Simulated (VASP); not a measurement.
# Cu5C2 in VASP: further runs

The runs below take Cu5C2 through single point, with vdW-DF, vdW-DF2, optB88-vdW.

Everything below comes from runs of VASP 6.6.1. Logs are shortened: lines on timing, memory, paths and dates and some standing lists are left out, and cuts for length are marked.

## (1) The slab as given

The cell holds a slab with vacuum, 7 atoms: a = 2.556 Å, b = 2.556 Å, c = 23.548 Å, α = 90.00°, β = 90.00°, γ = 120.00°.

The cell was built by a generator and needn't be a form met in nature.

## (2) Single point, vdW-DF

Contents of INCAR:

```
AGGAC    = 0.0          
ALGO     = Normal         # electronic algorithm
EDIFF    = 1E-6           # SCF threshold, eV
ENCUT    = 520            # plane-wave cutoff, eV
GGA      = RE             # functional
ISIF     = 2              # what is computed and relaxed
ISMEAR   = -1             # smearing method
LASPH    = True           # aspherical terms in the spheres
LCHARG   = True           # write CHGCAR
LELF     = True           # ELF
LREAL    = False          # projectors in reciprocal space
LUSE_VDW = True         
LVACPOTAV= True         
LVHAR    = True         
LWAVE    = False          # write WAVECAR
NBANDS   = 40             # bands
NELM     = 60             # most SCF steps
PREC     = Accurate       # precision mode
SIGMA    = 0.05           # smearing width, eV
```

Contents of KPOINTS:

```
k-points
0
Gamma
  12 12 1
```

Contents of POSCAR:

```
Cu5C2
1.0
    2.5560000000      0.0000000000      0.0000000000
   -1.2780000000      2.2135609321      0.0000000000
    0.0000000000      0.0000000000     23.5480000000
Cu C
5 2
Direct
    0.0000000000      0.0000000000      0.2760319348
    0.3333333333      0.6666666667      0.3646594191
    0.6666666667      0.3333333333      0.4532869033
    0.0000000000      0.0000000000      0.5419143876
    0.3333333333      0.6666666667      0.6305418719
    0.3333333333      0.6666666667      0.7239680652
    0.6666666667      0.3333333333      0.7239680652
```

Potentials or basis: VASP PAW PBE potentials, release 64 (Cu, C).

On the command line:

```sh
cat potpaw_PBE.64/Cu/POTCAR potpaw_PBE.64/C/POTCAR > POTCAR
mpirun -np 1 vasp_std > vasp.out
```

OUTCAR:

```text
EDIFF = 1E-6
   ENCUT = 520
   GGA = RE
   ISIF = 2
   ISMEAR = -1
   LASPH = True
   LREAL = False
   NELM = 60
   PREC = Accurate

 ion  position               nearest neighbor table
   1  0.000  0.000  0.276-   2 2.56   2 2.56   2 2.56
   2  0.333  0.667  0.365-   3 2.56   3 2.56   3 2.56   1 2.56   1 2.56   1 2.56
   3  0.667  0.333  0.453-   2 2.56   2 2.56   2 2.56   4 2.56   4 2.56   4 2.56
   4  0.000  0.000  0.542-   5 2.56   3 2.56   5 2.56   3 2.56   5 2.56   3 2.56
   5  0.333  0.667  0.631-   6 2.20   4 2.56   4 2.56   4 2.56
   6  0.333  0.667  0.724-   7 1.48   7 1.48   7 1.48   5 2.20
   7  0.667  0.333  0.724-   6 1.48   6 1.48   6 1.48

  LATTYP: Found a hexagonal cell.
 ALAT       =     2.5560000000
 C/A-ratio  =     9.2128325509

  Lattice vectors:

 A1 = (   2.5560000000,   0.0000000000,   0.0000000000)
 A2 = (  -1.2780000000,   2.2135609321,   0.0000000000)
 A3 = (   0.0000000000,   0.0000000000,  23.5480000000)

Analysis of symmetry for initial positions (statically):
=====================================================================
 Subroutine PRICEL returns:
 Original cell was already a primitive cell.

 Routine SETGRP: Setting up the symmetry group for a
 hexagonal supercell.

 Subroutine GETGRP returns: Found  6 space group operations
 (whereof  6 operations were pure point group operations)
 out of a pool of 24 trial point group operations.

The static configuration has the point symmetry C_3v.

Analysis of symmetry for dynamics (positions and initial velocities):
=====================================================================
 Subroutine PRICEL returns:
 Original cell was already a primitive cell.

 Routine SETGRP: Setting up the symmetry group for a
 hexagonal supercell.

 Subroutine GETGRP returns: Found  6 space group operations
 (whereof  6 operations were pure point group operations)
 out of a pool of 24 trial point group operations.

The dynamic configuration has the point symmetry C_3v.

 Subroutine INISYM returns: Found  6 space group operations
 (whereof  6 operations are pure point group operations),
 and found     1 'primitive' translations

----------------------------------------------------------------------------------------

                                     Primitive cell
[... 98 lines left out ...]
   NSW    =      0    number of steps for IOM
   IBRION =     -1    ionic relax: 0-MD 1-quasi-New 2-CG
   NFREE  =      0    steps in history (QN), initial steepest desc. (CG)
   ISIF   =      2    stress and relaxation
   ISYM   =      2    0-nonsym 1-usesym 2-fastsym
   POTIM  = 0.5000    time-step for ionic-motion
   TEBEG  =    0.0;   TEEND  =   0.0 temperature during run
   PSTRESS=    0.0 pullay stress
   NELECT =      63.0000    total number of electrons
   NUPDOWN=      -1.0000    fix difference up-down
   EMIN   =  10.00;   EMAX   =-10.00  energy-range for DOS
   EFERMI =   0.00;   METHOD = LEGACY
   ISMEAR =    -1;   SIGMA  =   0.05  broadening in eV -4-tet -1-fermi 0-gaus
   EFERMI_NEDOS =   21; number of points for ismear=-14 and -15
   IALGO  =     38    algorithm
   IMIX   =      4    mixing-type and parameters
     AMIX     =   0.40;   BMIX     =  1.00
     AMIX_MAG =   1.60;   BMIX_MAG =  1.00
  volume/ion in A,a.u.               =      19.03       128.44
  Fermi-wavevector in a.u.,A,eV,Ry     =   1.275419  2.410192 22.132512  1.626694
  Thomas-Fermi vector in A             =   2.408132
   LORBIT       =      0    0 simple, 1 ext, 2 COOP (PROOUT), +10 PAW based schemes
   GGA     = RE    functional components
   LHFCALC =     F    Hartree Fock is set to
   AEXX    =    0.0000 exact exchange contribution
   IVDW_NL    =     1    kernel type
   BPARAM     = 6.3000
   IVDW    =     0    specifies the selected vdW correction
   LEPSILON=     F    determine dielectric tensor
   LRPA    =     F    only Hartree local field effects (RPA)
 non-spin polarized calculation
  energy-cutoff  :      520.00
  volume of cell :      133.23
 maximum number of plane-waves:      3615
 NGX is ok and might be reduce to    20
   NGX =  9   NGY =  9   NGZ = 87

 number of electron      63.0000006 magnetization

 Free energy of the ion-electron system (eV)
  ---------------------------------------------------
  ext. energy  EPLUGINS =         0.00000000
  ---------------------------------------------------
  free energy    TOTEN  =       -14.06368491 eV

  energy without entropy =      -14.04249738  energy(sigma->0) =      -14.05309114

 E-fermi :   2.2740     XC(G=0):  -7.7139

 val. band max:        2.2632212694   @ k =   0.4167   0.0000   0.0000
 cond. band min:       2.3209491806   @ k =   0.3333   0.2500   0.0000
 fundamental gap:      0.0577279112
 Fermi energy:         2.2739566365

 k-point     1 :       0.0000    0.0000    0.0000
  band No.  band energies     occupation
      1     -17.6061      2.00000
      2      -7.1314      2.00000
      3      -6.5246      2.00000
      4      -5.5584      2.00000
      5      -4.2594      2.00000
      6      -3.2220      2.00000
[... 806 lines left out ...]
     39       8.3852      0.00000
     40       9.1005      0.00000

------------------------ aborting loop because EDIFF is reached ----------------------------------------

  FORCE on cell =-STRESS in cart. coord.  units (eV):
  Direction    XX          YY          ZZ          XY          YZ          ZX
  --------------------------------------------------------------------------------------
  -------------------------------------------------------------------------------------
  Total        0.7927109      0.7927109      4.1111952      0.0000000      0.0000000     -0.0000000
  in kB        9.5327688      9.5327688     49.4393008      0.0000000      0.0000000     -0.0000000
  external PRESSURE =      22.8349461 kB  Pullay stress =       0.0000000 kB

 VOLUME and BASIS-vectors are now :
 -----------------------------------------------------------------------------
  energy-cutoff  :      520.00
  volume of cell :      133.23
      direct lattice vectors                 reciprocal lattice vectors
     2.556000000  0.000000000  0.000000000     0.391236307  0.225880387  0.000000000
    -1.278000000  2.213560932  0.000000000     0.000000000  0.451760774  0.000000000
     0.000000000  0.000000000 23.548000000     0.000000000  0.000000000  0.042466452

 POSITION                                       TOTAL-FORCE (eV/Angst)
 -----------------------------------------------------------------------------------
      0.00000      0.00000      6.50000        -0.000000      0.000000     -0.329090
     -0.00000      1.47571      8.58700         0.000000     -0.000000      0.021177
      1.27800      0.73785     10.67400        -0.000000     -0.000000     -0.005405
      0.00000      0.00000     12.76100         0.000000     -0.000000      0.165186
     -0.00000      1.47571     14.84800         0.000000     -0.000000     -0.686667
     -0.00000      1.47571     17.04800         0.000000     -0.000000      0.400627
      1.27800      0.73785     17.04800         0.000000     -0.000000      0.434172
 -----------------------------------------------------------------------------------
    total drift:                                0.000003      0.000001      0.004205

  FREE ENERGIE OF THE ION-ELECTRON SYSTEM (eV)
  ---------------------------------------------------
  free  energy   TOTEN  =       -14.0636849068 eV

  energy  without entropy=      -14.0424973814  energy(sigma->0) =      -14.05309114

Total vdW correction in eV:     11.8004338
```

Wall time 5 min (1 thread of Intel Xeon 6975P-C (Granite Rapids), shared host); peak memory 0.65 GiB.

What came out:

```
Free energy            : -14.0637 eV
Largest force          : 0.687 eV/Å
Band gap on the k mesh : none (metal or under the smearing width)
```

Forces on the atoms (eV/Å):
```
Cu   0.000  0.000 -0.329
Cu   0.000  0.000  0.021
Cu   0.000  0.000 -0.005
Cu   0.000  0.000  0.165
Cu   0.000  0.000 -0.687
C    0.000  0.000  0.401
C    0.000  0.000  0.434
```

Levels at points of the mesh, in eV from the Fermi level:
```
           k point  band 29  band 30  band 31  band 32  band 33  band 34  band 35  band 36
(0.00, 0.00, 0.00)    -2.13    -1.87    -1.87    -1.70    -1.70    -0.63     1.44     3.05
(0.50, 0.00, 0.00)    -1.42    -0.69     0.09     0.77     1.24     1.59     2.26     4.15
```

Caveat: the PAW data sets were made with another functional, which shifts forces and pressure a little.

## (3) Single point, vdW-DF2

Edit INCAR of step 2 so:

```diff
@@ -4,3 +4,3 @@
 ENCUT    = 520            # plane-wave cutoff, eV
-GGA      = RE             # functional
+GGA      = ML             # functional
 ISIF     = 2              # what is computed and relaxed
@@ -19 +19,2 @@
 SIGMA    = 0.05           # smearing width, eV
+ZAB_VDW  = -1.8867
```

KPOINTS is that of step 2.

POSCAR is that of step 2.

Potentials or basis: VASP PAW PBE potentials, release 64 (Cu, C).

On the command line:

```sh
cat potpaw_PBE.64/Cu/POTCAR potpaw_PBE.64/C/POTCAR > POTCAR
mpirun -np 1 vasp_std > vasp.out
```

Run time: 5.2 min. Hardware: 1 thread of Intel Xeon 6975P-C (Granite Rapids), shared host; peak memory 0.65 GiB.

The run converged. Its results:

```
Free energy            : -15.5420 eV
Largest force          : 0.820 eV/Å
Band gap on the k mesh : none (metal or under the smearing width)
```

Forces in eV/Å, atoms in the order of the input:
```
Cu   0.000  0.000 -0.508
Cu   0.000  0.000  0.025
Cu   0.000  0.000 -0.002
Cu   0.000  0.000  0.160
Cu   0.000  0.000 -0.820
C    0.000  0.000  0.501
C    0.000  0.000  0.644
```

Levels at points of the mesh, in eV from the Fermi level:
```csv
k point,band 28,band 29,band 30,band 31,band 32,band 33,band 34,band 35,band 36,band 37
"(0.00, 0.00, 0.00)",-2.19,-2.19,-1.92,-1.92,-1.74,-1.74,-0.64,1.43,2.98,3.81
"(0.50, 0.00, 0.00)",-1.61,-1.45,-0.64,0.12,0.78,1.24,1.62,2.23,4.07,4.99
```

Caveat: the PAW data sets were made with another functional, which shifts forces and pressure a little.

## (4) Single point, optB88-vdW

Edit INCAR of step 3 so:

```diff
@@ -4,3 +4,3 @@
 ENCUT    = 520            # plane-wave cutoff, eV
-GGA      = ML             # functional
+GGA      = BO             # functional
 ISIF     = 2              # what is computed and relaxed
@@ -17,4 +17,5 @@
 NELM     = 60             # most SCF steps
+PARAM1   = 0.1833333333 
+PARAM2   = 0.22         
 PREC     = Accurate       # precision mode
 SIGMA    = 0.05           # smearing width, eV
-ZAB_VDW  = -1.8867
```

KPOINTS is that of step 3.

POSCAR is that of step 3.

On the command line:

```sh
cat potpaw_PBE.64/Cu/POTCAR potpaw_PBE.64/C/POTCAR > POTCAR
mpirun -np 1 vasp_std > vasp.out
```

Run time: 7.8 min. Hardware: 1 thread of Intel Xeon 6975P-C (Granite Rapids), shared host; peak memory 0.64 GiB.

The run converged. Its results:

- Free energy: -18.3394 eV
- Largest force: 0.697 eV/Å
- Band gap on the k mesh: none (metal or under the smearing width)

Forces on the atoms (eV/Å):
```
Cu   0.000  0.000 -0.050
Cu   0.000  0.000  0.017
Cu   0.000  0.000 -0.006
Cu   0.000  0.000  0.166
Cu   0.000  0.000 -0.697
C    0.000  0.000  0.247
C    0.000  0.000  0.323
```

Levels at points of the mesh, in eV from the Fermi level:
| k point | band 30 | band 31 | band 32 | band 33 | band 34 | band 35 |
| --- | --- | --- | --- | --- | --- | --- |
| (0.00, 0.00, 0.00) | -1.85 | -1.85 | -1.68 | -1.68 | -0.62 | 1.49 |
| (0.50, 0.00, 0.00) | -0.70 | 0.09 | 0.77 | 1.23 | 1.58 | 2.25 |

Caveat: the PAW data sets were made with another functional, which shifts forces and pressure a little.

## (5) Overview

```tsv
level	gap on the mesh (eV)	largest force (eV/Å)
vdW-DF	none	0.69
vdW-DF2	none	0.82
optB88-vdW	none	0.70
```

Alike in all rows: task single point; potentials or basis VASP PAW PBE potentials, release 64 (Cu, C); no spin polarisation; cell as given; k mesh 12 × 12 × 1; cutoff (eV) 520; smearing fermi-dirac 0.05 eV.

Every run on the cell as given and a fine mesh finds a metal.

Caveats: the PAW data sets were made with another functional, which shifts forces and pressure a little.

Total energies depend on the potentials used, so only differences within one code and one set of settings carry meaning.
